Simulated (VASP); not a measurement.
Data:

```
Al
1.0
    0.00000     2.01772     2.01772
    2.01772     0.00000     2.01772
    2.01772     2.01772     0.00000
Al
1
Direct
  0.00000   0.00000   0.00000
```

Level of theory: PBE GGA, VASP's PBE PAW potentials (set 64) (plane waves; VASP). Numerical set-up: 480 eV cut-off, 18×18×18 Γ-centred mesh, first-order Methfessel-Paxton smearing of 0.10 eV, potentials Al.

Each row applies one change to this cell, which was relaxed at other settings and keeps the small stress of the first row; at a fixed cut-off the stress holds a Pulay part, so it need not integrate to ΔE exactly. Stress is in GPa, positive when the cell is compressed.

| change | ΔE (meV/atom) | σxx | σyy | σzz | largest shear component, with its sign (GPa) | largest force (eV/Å) |
|---|---|---|---|---|---|---|
| none | 0.0 | 0.32 | 0.32 | 0.32 | 0.00 | 0.000 |
| isotropic strain of +0.5 % | 0.3 | -0.79 | -0.79 | -0.79 | 0.00 | 0.000 |
| isotropic strain of -0.5 % | 1.4 | 1.51 | 1.51 | 1.51 | 0.00 | 0.000 |
| isotropic strain of +1.0 % | 2.3 | -1.84 | -1.84 | -1.84 | 0.00 | 0.000 |
| isotropic strain of -1.0 % | 4.6 | 2.79 | 2.79 | 2.79 | 0.00 | 0.000 |
| isotropic strain of +1.5 % | [?] | [?] | [?] | [?] | [?] | [?] |
| isotropic strain of -1.5 % | 9.8 | 4.17 | 4.17 | 4.17 | 0.00 | 0.000 |
| isotropic strain of +2.0 % | [?] | [?] | [?] | [?] | [?] | [?] |
| isotropic strain of -2.0 % | 17.1 | 5.67 | 5.67 | 5.67 | 0.00 | 0.000 |
| isotropic strain of +2.5 % | 18.0 | -4.65 | -4.65 | -4.65 | 0.00 | 0.000 |
| isotropic strain of -2.5 % | 26.6 | 7.29 | 7.29 | 7.29 | 0.00 | 0.000 |
| isotropic strain of +3.0 % | 26.2 | -5.45 | -5.45 | -5.45 | 0.00 | 0.000 |
| isotropic strain of -3.0 % | 38.5 | 9.03 | 9.03 | 9.03 | 0.00 | 0.000 |

Question: What belongs in the gaps?

Answer: 
- isotropic strain of +1.5 %, ΔE (meV/atom): 6.0
- isotropic strain of +1.5 %, σxx: -2.84
- isotropic strain of +1.5 %, σyy: -2.84
- isotropic strain of +1.5 %, σzz: -2.84
- isotropic strain of +1.5 %, largest shear component, with its sign (GPa): 0.00
- isotropic strain of +1.5 %, largest force (eV/Å): 0.000
- isotropic strain of +2.0 %, ΔE (meV/atom): 11.2
- isotropic strain of +2.0 %, σxx: -3.78
- isotropic strain of +2.0 %, σyy: -3.78
- isotropic strain of +2.0 %, σzz: -3.78
- isotropic strain of +2.0 %, largest shear component, with its sign (GPa): 0.00
- isotropic strain of +2.0 %, largest force (eV/Å): 0.000

Failed runs are left out, and for metals the shear rows, which the mesh's noise covers.

The compound is Al in the fcc structure.
